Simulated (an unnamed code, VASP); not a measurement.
**NaSnCl3: VASP beside the unnamed code**

Aim: how closely do two programs agree when they are given the same cell, functional and k mesh? The cell is generated by rule, not measured, and may not be a known phase. The cell is taken from a series of runs on this material, whose earlier steps may have relaxed, scaled, displaced or heated it; both programs get it as it stands.

Calculated with the unnamed code; plane waves, with VASP 6.6.1 beside it; LDA.

The structure was built from a prototype and need not be the compound's stable phase.

## 1. The structure

The structure is cubic, space group Pm-3m (No. 221). Conventional cell: a = 5.704 Å, b = 5.704 Å, c = 5.704 Å, α = 90.00°, β = 90.00°, γ = 90.00°. Na has 12 Cl at 4.03 Å nearest. Nearest to Sn lie 6 Cl at 2.85 Å. Nearest to Cl lie 2 Sn at 2.85 Å. Farther neighbours and most contacts between anions are not listed.

## 2. The unnamed code: single point, LDA

The unnamed code runs on its PAW soft_1 files.

A single point takes one fixed geometry, so differences don't come from the geometry; what else differs is listed under the comparison.

File input.yaml:

```yaml
crystal:
  lattice:
    - [5.7036, 0.0, 0.0]
    - [0.0, 5.7036, 0.0]
    - [0.0, 0.0, 5.7036]
  atoms:
    - { symbol: Na, position: [0.0, 0.0, 0.0] }
    - { symbol: Sn, position: [0.5, 0.5, 0.5] }
    - { symbol: Cl, position: [0.5, 0.5, 0.0] }
    - { symbol: Cl, position: [0.5, 0.0, 0.5] }
    - { symbol: Cl, position: [0.0, 0.5, 0.5] }
kpoints:
  mp_grid: { grid: [4, 4, 4] }
hamiltonian:
  xc: lda
  pseudopotentials: { kind: paw, paw: { folder: soft_1 }, xc_functional: pbe }
scf:
  occupations: { method: gaussian, width: 0.1 }
output:
  forces: true
  stress: true
  eigenvalues: true
```

Launch:

```console
$ dft run input.yaml --threads 4 --pin off --max-ram 9216MiB --backend cpu --events-out ev --progress --plain --runs-dir out
```

Numbers of over 12 decimals in the logs are rounded to 6 here.

What it wrote:

```text
Engine: dft, aarch64-unknown-linux-gnu
Pseudopotentials: kind: paw
Pseudopotential: Na, paw, valence charge 9, recommended cutoff 420 eV (normal), soft_1/Na.paw
Pseudopotential: Sn, paw, valence charge 14, recommended cutoff 420 eV (normal), soft_1/Sn.paw
Pseudopotential: Cl, paw, valence charge 7, recommended cutoff 420 eV (normal), soft_1/Cl.paw
Functional definition: SPW92
  exchange = slater_x
  correlation = pw_c
Crystal: 5 atoms, lattice volume = 185.544 Å³
Basis set: ecut = 420 eV, 3695 PW (Γ)
Bands: 27, of which v1, the nominal top of the filled ones, is band 22 counted from 1 (21 counted from 0)
Symmetry: 48 space group operations
Space group: Pm-3m (ITA 221), of the structure as read, at distance tolerance 5.7e-5 Å
k-points: 10 of 64
Non-local potential: Na, projectors of the file, l = 0: 3, l = 1: 2, l = 2: 1
Non-local potential: Sn, projectors of the file, l = 0: 2, l = 1: 2, l = 2: 2, l = 3: 1
Non-local potential: Cl, projectors of the file, l = 0: 2, l = 1: 2, l = 2: 1
PAW form: soft (Blöchl's): semilocal exchange-correlation on the pseudo side does not see the compensation charge
PAW frozen core: Na, regenerated for the run's functional, and the local potential with it (the file was generated under x = pbe(κ = 0.804, μ = 0.219515), c = pbe(β = 0.066725))
PAW frozen core: Sn, regenerated for the run's functional, and the local potential with it (the file was generated under x = pbe(κ = 0.804, μ = 0.219515), c = pbe(β = 0.066725))
PAW frozen core: Cl, regenerated for the run's functional, and the local potential with it (the file was generated under x = pbe(κ = 0.804, μ = 0.219515), c = pbe(β = 0.066725))
PAW one-centre angular grid: Na, 110 points (default); XC on 64 Gauss nodes
PAW one-centre angular grid: Sn, 590 points (default); XC on 64 Gauss nodes
PAW one-centre angular grid: Cl, 110 points (default); XC on 64 Gauss nodes
Initial density: superposition of atomic densities (chi_scale 0.1, normalization cell), built separately for each of the 2 bonded fragments (scf.initial_density.interfragment_charge_transfer: auto; true builds it for the cell as a whole; a typed value also counts as a typed key of the start: scf.initial_density.chi_scale says what that changes, if anything)
Initial wavefunctions: pseudopotential atomic-orbital guess
Functional: x = slater, c = lda
SCF iter   1: F=—  HF=-10484.409176 eV  |F-HF|=—  |Δ(HF+E_count)|=         —  Δρ=2.22e-2  dr2=2.08e0  ethr=3.10e-3  ⟨swp⟩=7.2  Hψ=1407  notcnv=0
preconditioner: auto → Resta (q_TF=auto, 2.146 Å⁻¹)  ε∞=4.3  [insulator: Δε(μ)=0.890 eV  Ē_g=6.723 eV  σ=0.100 eV  W_gap=1.00  n_scr=26 (ndim 8)  ℏωp=12.2 eV  f_vac=0.065  D(μ)=0.00/eV (n_scr^D=0)  ε∞_Penn≈4.3]
SCF iter   2: F=—  HF=-10483.761726 eV  |F-HF|=—  |Δ(HF+E_count)|=   6.47e-1  Δρ=1.06e-2  dr2=7.61e-1  ethr=3.10e-3  ⟨swp⟩=3.0  Hψ=607  notcnv=0  defer=8
SCF iter   3: F=—  HF=-10483.451116 eV  |F-HF|=—  |Δ(HF+E_count)|=   3.11e-1  Δρ=3.65e-3  dr2=1.12e-1  ethr=1.73e-3  ⟨swp⟩=2.9  Hψ=429  notcnv=0  defer=9
SCF iter   4: F=—  HF=-10483.415596 eV  |F-HF|=—  |Δ(HF+E_count)|=   3.55e-2  Δρ=1.30e-3  dr2=8.92e-3  ethr=2.54e-4  ⟨swp⟩=3.1  Hψ=518  notcnv=0  defer=10
SCF iter   5: F=—  HF=-10483.414467 eV  |F-HF|=—  |Δ(HF+E_count)|=   1.13e-3  Δρ=5.15e-4  dr2=7.78e-4  ethr=2.03e-5  ⟨swp⟩=2.6  Hψ=456  notcnv=0  defer=10
SCF iter   6: F=—  HF=-10483.414340 eV  |F-HF|=—  |Δ(HF+E_count)|=   1.26e-4  Δρ=1.18e-4  dr2=2.65e-5  ethr=1.77e-6  ⟨swp⟩=2.0  Hψ=440  notcnv=0  defer=10
SCF iter   7: F=—  HF=-10483.414351 eV  |F-HF|=—  |Δ(HF+E_count)|=   1.04e-5  Δρ=2.48e-5  dr2=1.87e-6  ethr=6.02e-8  ⟨swp⟩=2.1  Hψ=454  notcnv=0  defer=10
SCF iter   8: F=-10483.414352 eV  HF=-10483.414352 eV  |F-HF|=2.00e-8  |Δ(HF+E_count)|=   1.05e-6  Δρ=6.38e-6  dr2=7.30e-8  ethr=2.27e-10  ⟨swp⟩=11.2  Hψ=1641  notcnv=0
SCF 1 converged in 8 iterations: F = -10483.414352 eV  dr2 = 7.30e-8
  greatest PAW one-centre occupation: 0.999 electrons in one spin orbital (limit 2), on the Na atom at site 0 (counted from 0), in its partial waves of l = 0
SCF converged after 8 iterations
Free energy (F): -10483.414352 eV
Harris-Foulkes:  -10483.414352 eV  (|F-HF|=2.00e-8)
Internal energy: -10483.414352 eV  (E = F + TS)
E sigma→0 (E₀):  -10483.414352 eV
Fermi energy:    2.581646 eV
--- Per-component energies (eV) ---
  E_band       = -548.593194
  E_kinetic    = 731.729378
  E_local      = -4206.611704  (includes V_loc(G=0)·N_el)
  E_nonlocal   = 526.802053
  E_hartree    = 1651.913401
  E_xc         = -476.804946
  E_vxc        = -471.941042  (∫ρ·V_xc dr)
  E_paw        = -6372.528441  (= ΣΔE_a)
  E_vpaw       = -432.414110  (= ΣTr[D̂ρ^β])
  E_aug_tail   = 0.000668  (compensation charges beyond the density's cutoff)
  E_ewald      = -2339.052019
  E_core_change = 1.137257  (= ΣΔE_core)
  E_smearing   = -0.000000  (= −TS)
  E_closure    = 0.000000  (closes the sum)
  Σ components = -10483.414352   (vs F -10483.414352, Δ=0.00e0)
--- Forces (eV/Å), atoms counted from 1 ---
  atom   1  Na    -0.00000000     0.00000000    -0.00000000
  atom   2  Sn     0.00000000     0.00000000    -0.00000000
  atom   3  Cl    -0.00000000    -0.00000000    -0.00000000
  atom   4  Cl    -0.00000000    -0.00000000     0.00000000
  atom   5  Cl     0.00000000     0.00000000     0.00000000
  max |Σ_I F_I| component: 2.03e-29 eV/Å
--- Stress (GPa, compression-positive) ---
       -3.219113       0.000000       0.000000
        0.000000      -3.219113       0.000000
        0.000000       0.000000      -3.219113
  P = ⅓ Tr σ = -3.2191 GPa (-32.191 kbar)
--- Band table (eV; the first three rows and the last of 10) ---
  k-point 0: bands = [... 18 lower, -0.7531, -0.7513, -0.7513, -0.7513, 3.2705, 6.9022, 6.9022, 6.9022, ... 1 higher]
  k-point 1: bands = [... 18 lower, -0.7947, -0.7477, -0.7477, -0.6028, 3.6963, 5.5024, 6.5743, 6.6176, ... 1 higher]
  k-point 2: bands = [... 18 lower, -0.8351, -0.7433, -0.7433, 0.1385, 4.0019, 4.4710, 5.5417, 6.4472, ... 1 higher]
  k-point 9: bands = [... 18 lower, -0.3645, -0.3645, -0.3645, 2.0253, 3.1477, 3.1477, 3.1477, 4.2181, ... 1 higher]
```

Run time: 0.91 s. Hardware: 4 threads of Arm Neoverse V2, shared host; peak memory 0.41 GiB.

The run ends at a pressure of -3.22 GPa.

## 3. VASP: single point, LDA

The same cell, functional (in two slightly different forms), mesh and smearing now go to VASP, with its own data sets.

Lines of VASP's logs that name or quote its potential files are left out.

File INCAR:

```
SYSTEM = NaSnCl3
ALGO = Normal
EDIFF = 1E-6
ENCUT = 520
ISIF = 2
ISMEAR = 0
LASPH = .TRUE.
LCHARG = .FALSE.
LREAL = .FALSE.
LWAVE = .FALSE.
NBANDS = 29
NELM = 60
PREC = Accurate
SIGMA = 0.1
```

File POSCAR:

```
NaSnCl3
1.0
    5.7036000000      0.0000000000      0.0000000000
    0.0000000000      5.7036000000      0.0000000000
    0.0000000000      0.0000000000      5.7036000000
Na Sn Cl
1 1 3
Direct
    0.0000000000      0.0000000000      0.0000000000
    0.5000000000      0.5000000000      0.5000000000
    0.5000000000      0.5000000000      0.0000000000
    0.5000000000      0.0000000000      0.5000000000
    0.0000000000      0.5000000000      0.5000000000
```

File KPOINTS:

```
k-points
0
G
  4 4 4
  0 0 0
```

The projector-augmented-wave data sets are Na_pv, Sn_d and Cl (LDA family, release 64).

Launch:

```console
$ mpirun -np 1 vasp_std > vasp.out
```

What it wrote:

```text
[banner, memory and clock lines left out]
POSCAR found type information on POSCAR NaSnCl
 POSCAR found :  3 types and       5 ions
 LDA part: xc-table for (Slater(with rela. corr.)+CA(PZ))
 , standard interpolation
 POSCAR, INCAR and KPOINTS ok, starting setup
 FFT: planning ... GRIDC
 FFT: planning ... GRID_SOFT
 FFT: planning ... GRID
 WAVECAR not read
 entering main loop
N       E                     dE             d eps       ncg     rms          rms(c)
DAV:   1     0.392989303356E+03    0.39299E+03   -0.18976E+04   588   0.143E+03
DAV:   2     0.432515281704E+02   -0.34974E+03   -0.33529E+03   652   0.361E+02
DAV:   3    -0.157038219803E+02   -0.58955E+02   -0.57581E+02   669   0.149E+02
DAV:   4    -0.188354773985E+02   -0.31317E+01   -0.30983E+01   718   0.374E+01
DAV:   5    -0.189292652915E+02   -0.93788E-01   -0.93756E-01   715   0.661E+00    0.536E+00
DAV:   6    -0.179312798346E+02    0.99799E+00   -0.15889E+00   786   0.686E+00    0.323E+00
DAV:   7    -0.178115227892E+02    0.11976E+00   -0.27785E-01   735   0.240E+00    0.176E+00
DAV:   8    -0.177819017747E+02    0.29621E-01   -0.43567E-02   650   0.143E+00    0.344E-01
DAV:   9    -0.177795030343E+02    0.23987E-02   -0.63291E-03   772   0.459E-01    0.192E-01
DAV:  10    -0.177786789051E+02    0.82413E-03   -0.22668E-03   656   0.274E-01    0.459E-02
DAV:  11    -0.177786856274E+02   -0.67223E-05   -0.17511E-04   806   0.673E-02    0.272E-02
DAV:  12    -0.177786866821E+02   -0.10548E-05   -0.12709E-05   711   0.295E-02    0.363E-03
DAV:  13    -0.177786865401E+02    0.14202E-06   -0.75161E-07   531   0.786E-03
   1 F= -.17778687E+02 E0= -.17778687E+02  d E =-.192002E-10
```

Parts of OUTCAR (step 3):

```text
 ion  position               nearest neighbor table
   1  0.000  0.000  0.000-
   2  0.500  0.500  0.500-   3 2.85   4 2.85   5 2.85   3 2.85   4 2.85   5 2.85
   3  0.500  0.500  0.000-   2 2.85   2 2.85
   4  0.500  0.000  0.500-   2 2.85   2 2.85
   5  0.000  0.500  0.500-   2 2.85   2 2.85

----------------------------------------------------------------------------------------

  volume of cell :     185.5441

  direct lattice vectors                    reciprocal lattice vectors
     5.703600000  0.000000000  0.000000000     0.175327863  0.000000000  0.000000000
     0.000000000  5.703600000  0.000000000     0.000000000  0.175327863  0.000000000
     0.000000000  0.000000000  5.703600000     0.000000000  0.000000000  0.175327863

 Following reciprocal coordinates:
            Coordinates               Weight
  0.000000  0.000000  0.000000      1.000000
  0.250000  0.000000  0.000000      6.000000
  0.500000  0.000000  0.000000      3.000000
  0.250000  0.250000  0.000000     12.000000
  0.500000  0.250000  0.000000     12.000000
  0.500000  0.500000  0.000000      3.000000
  0.250000  0.250000  0.250000      8.000000
  0.500000  0.250000  0.250000     12.000000
  0.500000  0.500000  0.250000      6.000000
  0.500000  0.500000  0.500000      1.000000
   k-points           NKPTS =     10   k-points in BZ     NKDIM =     10   number of bands    NBANDS=     29
   number of dos      NEDOS =    301   number of ions     NIONS =      5
   total plane-waves  NPLWV =  74088
   dimension x,y,z NGX =    42 NGY =   42 NGZ =   42
   dimension x,y,z NGXF=    84 NGYF=   84 NGZF=   84
   ions per type =               1   1   3
   NGX,Y,Z   is equivalent  to a cutoff of  12.24, 12.24, 12.24 a.u.
   NGXF,Y,Z  is equivalent  to a cutoff of  24.48, 24.48, 24.48 a.u.
 SYSTEM =  NaSnCl3
[...]
25       5.3136      0.00000
     26       5.3136      0.00000
     27       6.3202      0.00000
     28       6.3202      0.00000
     29       7.1000      0.00000

 k-point     4 :       0.2500    0.2500    0.0000
  band No.  band energies     occupation
      1     -24.8821      2.00000
      2     -24.8821      2.00000
      3     -24.8820      2.00000
      4     -20.8132      2.00000
      5     -20.8098      2.00000
      6     -20.7895      2.00000
      7     -20.7894      2.00000
      8     -20.7894      2.00000
      9     -14.1169      2.00000
     10     -13.8143      2.00000
     11     -13.7635      2.00000
     12      -6.1317      2.00000
     13      -3.8599      2.00000
     14      -3.3232      2.00000
     15      -2.7315      2.00000
     16      -2.1762      2.00000
     17      -1.9923      2.00000
     18      -1.9837      2.00000
     19      -1.9738      2.00000
     20      -1.7396      2.00000
     21      -1.4843      2.00000
     22       2.8820      0.00000
     23       4.0227      0.00000
     24       4.2867      0.00000
     25       5.2359      0.00000
     26       5.5612      0.00000
     27       5.7624      0.00000
     28       6.3073      0.00000
     29       7.2212      0.00000

 k-point     5 :       0.5000    0.2500    0.0000
  band No.  band energies     occupation
      1     -24.8821      2.00000
      2     -24.8821      2.00000
      3     -24.8820      2.00000
      4     -20.8127      2.00000
      5     -20.8069      2.00000
      6     -20.7896      2.00000
      7     -20.7895      2.00000
      8     -20.7894      2.00000
      9     -14.0237      2.00000
     10     -13.9019      2.00000
     11     -13.7761      2.00000
     12      -6.4490      2.00000
     13      -3.7970      2.00000
     14      -3.0657      2.00000
     15      -2.6484      2.00000
     16      -2.2339      2.00000
     17      -2.0861      2.00000
     18      -1.9939      2.00000
     19      -1.9820      2.00000
     20      -1.6880      2.00000
     21      -0.6972      2.00000
     22       2.6617      0.00000
     23       3.4516      0.00000
     24       3.9012      0.00000
     25       4.9500      0.00000
     26       5.0751      0.00000
     27       5.8506      0.00000
     28       6.1723      0.00000
     29       7.6385      0.00000

 k-point     6 :       0.5000    0.5000    0.0000
  band No.  band energies     occupation
      1     -24.8821      2.00000
      2     -24.8821      2.00000
      3     -24.8820      2.00000
      4     -20.8115      2.00000
      5     -20.8048      2.00000
      6     -20.7896      2.00000
      7     -20.7894      2.00000
      8     -20.7894      2.00000
      9     -13.9039      2.00000
     10     -13.9005      2.00000
     11     -13.9005      2.00000
     12      -6.7529      2.00000
     13      -3.7332      2.00000
     14      -2.7491      2.00000
     15      -2.2974      2.00000
     16      -2.2539      2.00000
     17      -2.2539      2.00000
     18      -2.0789      2.00000
     19      -2.0789      2.00000
     20      -1.5162      2.00000
     21      -0.0007      2.00000
     22       2.4571      0.00000
     23       2.4571      0.00000
     24       3.6095      0.00000
     25       4.9090      0.00000
     26       5.4541      0.00000
     27       5.4541      0.00000
     28       6.0293      0.00000
     29       7.8443      0.00000

------------------------ aborting loop because EDIFF is reached ----------------------------------------

  FORCE on cell =-STRESS in cart. coord.  units (eV):
  Direction    XX          YY          ZZ          XY          YZ          ZX
  --------------------------------------------------------------------------------------
  augment   169.52013   169.52013   169.52013     0.00000    -0.00000    -0.00000
  -------------------------------------------------------------------------------------
  Total       -3.7377148     -3.7377148     -3.7377148     -0.0000000     -0.0000000     -0.0000000
  in kB      -32.2752457    -32.2752457    -32.2752457     -0.0000000     -0.0000000     -0.0000000
  external PRESSURE =     -32.2752457 kB  Pullay stress =       0.0000000 kB

 VOLUME and BASIS-vectors are now :
 -----------------------------------------------------------------------------
  energy-cutoff  :      520.00
  volume of cell :      185.54
      direct lattice vectors                 reciprocal lattice vectors
     5.703600000  0.000000000  0.000000000     0.175327863  0.000000000  0.000000000
     0.000000000  5.703600000  0.000000000     0.000000000  0.175327863  0.000000000
     0.000000000  0.000000000  5.703600000     0.000000000  0.000000000  0.175327863

 POSITION                                       TOTAL-FORCE (eV/Angst)
 -----------------------------------------------------------------------------------
      0.00000      0.00000      0.00000         0.000000      0.000000      0.000000
      2.85180      2.85180      2.85180         0.000000      0.000000      0.000000
      2.85180      2.85180      0.00000         0.000000      0.000000      0.000000
      2.85180      0.00000      2.85180         0.000000      0.000000      0.000000
      0.00000      2.85180      2.85180         0.000000      0.000000      0.000000
 -----------------------------------------------------------------------------------
    total drift:                                0.000000     -0.000000     -0.000000

  FREE ENERGIE OF THE ION-ELECTRON SYSTEM (eV)
  ---------------------------------------------------
  free  energy   TOTEN  =       -17.7786865401 eV

  energy  without entropy=      -17.7786865401  energy(sigma->0) =      -17.77868654

[... 4 further parts left out ...]
```

The run ends at a pressure of -3.23 GPa.

## 4. Differences

Known differences besides the potentials themselves: the two LDA forms differ slightly; the data sets hold 44 valence electrons in the unnamed code (on its PAW soft_1 files) and 42 in VASP; the cutoff is 420 eV in the unnamed code and 520 eV in VASP; VASP's log shows a relativistic correction to its local exchange, the unnamed code's none. Total energies have different zeros and are not compared.

The two programs side by side:

| quantity | unnamed code | VASP | difference |
| --- | --- | --- | --- |
| pressure (GPa) | -3.22 | -3.23 | +0.01 |
| gap on the k mesh (eV) | 1.122 | 1.102 | +0.021 |

A gap on the mesh is an upper bound, since the band edges may lie between its points.

## 5. Outcome

| Item | Value |
| --- | --- |
| difference in gap on the k mesh (single point, LDA) | 0.021 eV |

What this shows: The difference in gap on the k mesh is 0.021 eV (single point, LDA), within the 0.08 eV picked in this series as the mark of a large difference. The data sets hold unlike numbers of valence electrons (44 in the unnamed code and 42 in VASP), so part of the differences may come from the potentials. How closely two codes agree says nothing of how well the functional describes the real material.

[Lines on the potential files, build, host, timing and source positions are cut from VASP's logs without a mark.]

[Logs are printed without paths, hosts, clocks, repeated set-up lines and the standing remarks that a program may print on its own settings, such as how far it seeks lower states.]

[Hosts, paths, dates, database ids (printed as entryN), source tags and the programs' standing remarks are cut or masked in the printed files.]

[VASP runs that did not converge can be left out without a line of their own.]
